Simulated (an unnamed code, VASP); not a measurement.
**HfTe2 in VASP and in the unnamed code**

```
CELL_PARAMETERS angstrom
3.86534 0.00000 0.00000
-1.93267 3.34748 0.00000
0.00000 0.00000 24.91822
ATOMIC_POSITIONS crystal
Hf 0.00000 0.00000 0.25502
Te 0.33333 0.66667 0.32944
Te 0.33333 0.66667 0.18059
```

Alike in both runs: task single point; functional PBE; dispersion D3(BJ); k mesh 9 × 9 × 1; occupations gaussian, width 0.05 eV; no spin polarisation.

|  | VASP | unnamed code |
| --- | --- | --- |
| version | VASP 6.6.1 | unnamed code |
| potentials or method | VASP PAW PBE potentials, release 64 (Hf_pv, Te) | scalar-relativistic, plane waves, PAW |
| plane-wave cutoff (eV) | 520 | 420 |
| valence electrons in the cell | 22 | 58 |

```csv
,VASP,unnamed code,unnamed code less VASP
gap on the k mesh at the Fermi level (eV),0.25,0.24,-0.004
least direct gap on the mesh (eV),0.66,0.66,-0.002
rms of the force components (eV/Å),0.012,0.003,-0.0086
```

Atom by atom the forces differ by 0.009 eV/Å (rms over components). The two sets of potentials don't hold the same shells in valence.

Caveats: spin-orbit coupling is left out, which moves the levels of the heavy elements.
